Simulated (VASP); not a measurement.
```xyz
2
Lattice="0.0000 2.5446 2.5446 2.5446 0.0000 2.5446 2.5446 2.5446 0.0000" Properties=species:S:1:pos:R:3 pbc="T T T"
Mg     2.5446     2.5446     5.0892
S      2.5446     2.5446     2.5446
```

All values below come from vdW-DF-cx, VASP's PBE PAW potentials (set 64) (plane waves; VASP). Numerical set-up: 520 eV cut-off, 9×9×9 Γ-centred mesh, Gaussian smearing of 0.050 eV, potentials Mg S.

The job: MgS (rock salt), 2 atoms, vdW-DF-cx, static run, 520 eV, 9×9×9 Γ-centred mesh. Roughly how much core time does it take on a busy server core?

About 20 core-seconds (one run on a shared machine, a rough figure). It had 35 irreducible k-points, 8 bands, up to 907 plane waves and 12 electronic steps.

The compound is MgS in the rock salt structure. This cell is one point of a volume scan, at 0.94 of the reference volume.
